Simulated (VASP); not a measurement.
These are PBE GGA, VASP's PBE PAW potentials (set 64) (plane waves; VASP 6.6.1) values and carry that method's errors.

Input for VASP

POSCAR:
```
TiSe2
1
    1.7701073043    -3.0659158563     0.0000000000
    1.7701073043     3.0659158563     0.0000000000
   -0.0000000000     0.0000000000     6.5590926746
Ti Se
1 2
Direct
  0.0000000000   0.0000000000   0.0000000000
  0.3333330000   0.6666670000   0.2361945478
  0.6666670000   0.3333330000   0.7638054522
```

### INCAR
```
# general
SYSTEM  = TiSe2
PREC    = Accurate
ENCUT   = 400   # plane-wave cut-off (eV)
LREAL   = .False.   # projection in real space or not
LASPH   = .True.   # aspherical one-centre terms

# electronic loop
EDIFF   = 1E-7   # SCF stop (eV)
NELM    = 100   # most electronic steps
ALGO    = Normal   # blocked Davidson
LMAXMIX = 4   # l cut-off of mixed one-centre charges

# smearing
ISMEAR  = -5   # tetrahedra, Bloechl

# functional
GGA     = PE   # PBE

# ions
ISIF    = 2

# output
LWAVE   = .False.
LCHARG  = .True.
LORBIT  = 11
NEDOS   = 601   # DOS grid

# other
LEFG    = .True.
```

### KPOINTS
```
Automatic mesh
0
Gamma
11 11 5
0 0 0
```

POTCAR, in this order: Ti_sv Se (PBE.64 set). Program: vasp_std.

The resulting files:

OSZICAR:
```
       N       E                     dE             d eps       ncg     rms          rms(c)
DAV:   1     0.176207531718E+03    0.17621E+03   -0.10060E+04  2176   0.120E+03
DAV:   2    -0.571348807369E+01   -0.18192E+03   -0.18040E+03  2576   0.327E+02
DAV:   3    -0.209379358014E+02   -0.15224E+02   -0.15175E+02  3280   0.930E+01
DAV:   4    -0.213651796828E+02   -0.42724E+00   -0.42710E+00  3008   0.152E+01
DAV:   5    -0.213799125382E+02   -0.14733E-01   -0.14732E-01  3184   0.227E+00    0.124E+01
DAV:   6    -0.199368299045E+02    0.14431E+01   -0.48199E+01  3016   0.491E+01    0.120E+01
DAV:   7    -0.185537470408E+02    0.13831E+01   -0.32803E+01  3064   0.366E+01    0.507E+00
DAV:   8    -0.182640285435E+02    0.28972E+00   -0.47689E+00  2752   0.158E+01    0.221E+00
DAV:   9    -0.182049509863E+02    0.59078E-01   -0.44524E-01  2800   0.494E+00    0.551E-01
DAV:  10    -0.182048237019E+02    0.12728E-03   -0.36284E-02  2864   0.140E+00    0.234E-01
DAV:  11    -0.182061938537E+02   -0.13702E-02   -0.24229E-02  3032   0.954E-01    0.235E-01
DAV:  12    -0.182049604231E+02    0.12334E-02   -0.59447E-03  3016   0.496E-01    0.414E-02
DAV:  13    -0.182049668347E+02   -0.64115E-05   -0.78421E-05  2328   0.664E-02    0.254E-02
DAV:  14    -0.182049174631E+02    0.49372E-04   -0.10247E-04  3232   0.573E-02    0.577E-03
DAV:  15    -0.182049170326E+02    0.43043E-06   -0.36790E-06  2248   0.146E-02    0.350E-03
DAV:  16    -0.182049193328E+02   -0.23002E-05   -0.36824E-07  2728   0.419E-03    0.181E-03
DAV:  17    -0.182049209984E+02   -0.16656E-05   -0.14105E-07  1496   0.210E-03    0.390E-04
DAV:  18    -0.182049214083E+02   -0.40989E-06   -0.18861E-08  1152   0.808E-04    0.196E-04
DAV:  19    -0.182049216342E+02   -0.22588E-06   -0.77636E-09  1208   0.555E-04    0.896E-05
DAV:  20    -0.182049216156E+02    0.18541E-07   -0.28311E-09  1120   0.317E-04
   1 F= -.18204922E+02 E0= -.18204922E+02  d E =0.000000E+00
```

OUTCAR:
```
------------------------ aborting loop because EDIFF is reached ----------------------------------------
  FORCE on cell =-STRESS in cart. coord.  units (eV):
  Direction    XX          YY          ZZ          XY          YZ          ZX
  --------------------------------------------------------------------------------------
  Total        0.0104898      0.0104898     -0.0534835      0.0000000      0.0000000     -0.0000000
  in kB        0.2360716      0.2360716     -1.2036400      0.0000000      0.0000000     -0.0000000
  external PRESSURE =      -0.2438323 kB  Pullay stress =       0.0000000 kB
  volume of cell :       71.19
      direct lattice vectors                 reciprocal lattice vectors
     1.770107304 -3.065915856  0.000000000     0.282468751 -0.163083406  0.000000000
     1.770107304  3.065915856  0.000000000     0.282468751  0.163083406  0.000000000
     0.000000000  0.000000000  6.559092675     0.000000000  0.000000000  0.152460111
  FREE ENERGIE OF THE ION-ELECTRON SYSTEM (eV)
  ---------------------------------------------------
  free  energy   TOTEN  =       -18.2049216156 eV

  energy  without entropy=      -18.2049216156  energy(sigma->0) =      -18.20492162

 total charge

# of ion       s       p       d       tot
------------------------------------------
    1        2.178   6.158   1.810  10.146
    2        1.472   2.355   0.032   3.859
    3        1.472   2.355   0.032   3.859
--------------------------------------------------
tot          5.122  10.868   1.875  17.864
```
(Selected blocks of OUTCAR.)

Without a dispersion term in the relaxation, distances and binding between the weakly bound layers, chains or molecules are unreliable, and so is what depends on them. For a metal the tetrahedron method with Blöchl corrections gives inexact stress and forces.

The compound is TiSe2 in the 1T layered structure. It was relaxed first, which changed the volume by +9 %.
